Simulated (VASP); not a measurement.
ZrS2 (1T layered) relaxed at rising pressure, in one space group throughout; other phases were not tried. The pressures are those reached. Calculation: PBE GGA, VASP's PBE PAW potentials (set 64) (plane waves; VASP 6.6.1).

Without a dispersion term in the relaxation, distances and binding between the weakly bound layers, chains or molecules are unreliable, and so is what depends on them.

| P (GPa) | V (Å³/atom) | k-mesh |
|---|---|---|
| 0.03 | 24.888 | 7×7×4 |
| 4.92 | 20.871 | 7×7×4 |
| 10.06 | 19.421 | 7×7×4 |
| 19.97 | 17.586 | 10×10×6 |
| 30.04 | 16.330 | 11×11×6 |

A change of mesh leaves a small step in the series.

Question: Fit an equation of state and predict the volume at 45.02 GPa.

Answer: Least squares on the third-order Birch-Murnaghan form, P = (3B0/2)(y⁷ − y⁵)[1 + (3/4)(B′ − 4)(y² − 1)] with y = (V0/V)^(1/3), gives V0 = 24.646 Å³/atom, B0 = 18 GPa and B′ = 7.2, and so 15.177 Å³/atom. The run gave 14.849 Å³/atom, -2.2 % from the fit.

Pressures at which the relaxation failed are left out.

The compound is ZrS2 in the 1T layered structure.
